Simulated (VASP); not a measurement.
All values below come from PBE GGA with spin-orbit coupling, VASP's PBE PAW potentials (set 64) (plane waves; VASP).

VASP ran on this input.

POSCAR:
```
GaP
5.5595620
  0.0000000000   0.5000000000   0.5000000000
  0.5000000000   0.0000000000   0.5000000000
  0.5000000000   0.5000000000   0.0000000000
Ga P
1 1
Direct
  0.0000000000   0.0000000000   0.0000000000
  0.2500000000   0.2500000000   0.2500000000
```

**INCAR**
```
# general
SYSTEM        = GaP
PREC          = Accurate
ENCUT         = 300
LREAL         = F
LASPH         = T

# electronic loop
EDIFF         = 1E-6
NELM          = 100   # most electronic steps
ALGO          = Normal
LMAXMIX       = 4   # l cut-off of mixed one-centre charges

# smearing
ISMEAR        = 0   # Gaussian
SIGMA         = 0.01

# functional
GGA           = PE   # PBE
GGA_COMPAT    = F

# spin
MAGMOM        = 0.0 0.0 0.0 0.0 0.0 0.0
LSORBIT       = T
LNONCOLLINEAR = T

# ions
ISIF          = 2   # forces and stress, cell fixed

# output
LWAVE         = F
LCHARG        = F
LORBIT        = 11   # lm-projected
```

File KPOINTS:
```
Automatic mesh
0
Gamma
5 5 5
0 0 0
```

POTCAR, in this order: Ga_d P (PBE.64 set). Program: vasp_ncl.

What VASP printed:

### OUTCAR
```
 ion  position               nearest neighbor table
   1  0.000  0.000  0.000-   2 2.41   2 2.41   2 2.41   2 2.41
   2  0.250  0.250  0.250-   1 2.41   1 2.41   1 2.41   1 2.41
  LATTYP: Found a face centered cubic cell.
 ALAT       =     5.5595620000
 Subroutine PRICEL returns:
 Original cell was already a primitive cell.
 Subroutine GETGRP returns: Found 24 space group operations
The static configuration has the point symmetry T_d .
The dynamic configuration has the point symmetry T_d .
The overall configuration has the point symmetry T_d .
 Subroutine INISYM returns: Found 24 space group operations
 Subroutine IBZKPT returns following result:
 Found     14 irreducible k-points:

 Following reciprocal coordinates:
            Coordinates               Weight
  0.000000  0.000000  0.000000      1.000000
  0.200000  0.000000  0.000000      4.000000
 -0.200000  0.000000  0.000000      4.000000
  0.400000  0.000000  0.000000      4.000000
 -0.400000  0.000000  0.000000      4.000000
  0.200000  0.200000  0.000000      6.000000
  0.400000  0.200000  0.000000     12.000000
 -0.400000 -0.200000  0.000000     12.000000
 -0.400000  0.200000  0.000000     12.000000
  0.400000 -0.200000  0.000000     12.000000
 -0.200000  0.200000  0.000000     12.000000
  0.400000  0.400000  0.000000      6.000000
 -0.400000  0.400000  0.000000     12.000000
 -0.400000  0.400000  0.200000     24.000000
   k-points           NKPTS =     14   k-points in BZ     NKDIM =     14   number of bands    NBANDS=     26
   number of dos      NEDOS =    301   number of ions     NIONS =      2
   total plane-waves  NPLWV =  13824
   dimension x,y,z NGX =    24 NGY =   24 NGZ =   24
   dimension x,y,z NGXF=    48 NGYF=   48 NGZF=   48
   ions per type =               1   1
   PREC   = accura    normal or accurate (medium, high low for compatibility)
   ISTART =      0    job   : 0-new  1-cont  2-samecut
   ICHARG =      2    charge: 1-file 2-atom 10-const
...
```

**OSZICAR**
```
       N       E                     dE             d eps       ncg     rms          rms(c)
DAV:   1     0.935119879711E+02    0.93512E+02   -0.65539E+03   760   0.149E+03
DAV:   2     0.117859093161E+01   -0.92333E+02   -0.88866E+02   800   0.324E+02
DAV:   3    -0.905125259772E+01   -0.10230E+02   -0.10149E+02   924   0.100E+02
DAV:   4    -0.933460655019E+01   -0.28335E+00   -0.28252E+00   866   0.177E+01
DAV:   5    -0.934230597272E+01   -0.76994E-02   -0.76925E-02   946   0.253E+00    0.408E+00
DAV:   6    -0.909947040550E+01    0.24284E+00   -0.40074E-01  1012   0.118E+01    0.248E+00
DAV:   7    -0.907974286275E+01    0.19728E-01   -0.16878E-01   832   0.283E+00    0.118E+00
DAV:   8    -0.908093779986E+01   -0.11949E-02   -0.28144E-02   878   0.297E+00    0.221E-01
DAV:   9    -0.908050595655E+01    0.43184E-03   -0.36524E-03   950   0.135E+00    0.129E-01
DAV:  10    -0.908064353234E+01   -0.13758E-03   -0.59907E-04  1008   0.289E-01    0.363E-02
DAV:  11    -0.908075558848E+01   -0.11206E-03   -0.19204E-04   816   0.192E-01    0.148E-02
DAV:  12    -0.908077058554E+01   -0.14997E-04   -0.43820E-05   802   0.800E-02    0.658E-03
DAV:  13    -0.908077134909E+01   -0.76354E-06   -0.34626E-06   884   0.214E-02
   1 F= -.90807713E+01 E0= -.90807713E+01  d E =-.201025E-16  mag=    -0.0000     0.0000     0.0000
```

**OUTCAR**
```
------------------------ aborting loop because EDIFF is reached ----------------------------------------
  FORCE on cell =-STRESS in cart. coord.  units (eV):
  Direction    XX          YY          ZZ          XY          YZ          ZX
  --------------------------------------------------------------------------------------
  Total       -0.6034218     -0.6034218     -0.6034218      0.0000000      0.0000000     -0.0000000
  in kB      -22.5045229    -22.5045229    -22.5045229      0.0000000      0.0000000     -0.0000000
  external PRESSURE =     -22.5045229 kB  Pullay stress =       0.0000000 kB
  volume of cell :       42.96
      direct lattice vectors                 reciprocal lattice vectors
     0.000000000  2.779781000  2.779781000    -0.179870285  0.179870285  0.179870285
     2.779781000  0.000000000  2.779781000     0.179870285 -0.179870285  0.179870285
     2.779781000  2.779781000  0.000000000     0.179870285  0.179870285 -0.179870285
  FREE ENERGIE OF THE ION-ELECTRON SYSTEM (eV)
  ---------------------------------------------------
  free  energy   TOTEN  =        -9.0807713491 eV

  energy  without entropy=       -9.0807713491  energy(sigma->0) =       -9.08077135

 total charge

# of ion       s       p       d       tot
------------------------------------------
    1        0.853   0.790   9.999  11.642
    2        1.020   1.500   0.000   2.520
--------------------------------------------------
tot          1.874   2.290   9.999  14.162

 magnetization (x)

# of ion       s       p       d       tot
------------------------------------------
    1       -0.000   0.000   0.000   0.000
    2        0.000  -0.000   0.000  -0.000
--------------------------------------------------
tot         -0.000   0.000   0.000   0.000

 magnetization (y)

# of ion       s       p       d       tot
------------------------------------------
    1        0.000   0.000   0.000   0.000
    2        0.000   0.000   0.000   0.000
--------------------------------------------------
tot          0.000   0.000   0.000   0.000

 magnetization (z)

# of ion       s       p       d       tot
------------------------------------------
    1        0.000   0.000   0.000   0.000
    2        0.000  -0.000   0.000  -0.000
--------------------------------------------------
tot          0.000  -0.000   0.000  -0.000

 Ion:    1  E_soc:     -0.0113372

 Ion:    2  E_soc:     -0.0008777
```
(Selected blocks of OUTCAR.)

At this cut-off the stress carries a Pulay error, which pulls relaxed volumes low.

The structure is zinc-blende GaP from a computed database's entry, with the cell scaled to be larger than PBE's equilibrium, so the negative pressure is mostly real strain and not Pulay error; how it stands against other phases isn't given here. The cell was not relaxed at this level. The run is one of a series of settings (GGA_COMPAT = .FALSE., LNONCOLLINEAR = .TRUE., LSORBIT = .TRUE., MAGMOM = 0.0 0.0 0.0 0.0 0.0 0.0, program vasp_ncl against the base run), some of them coarse on purpose.
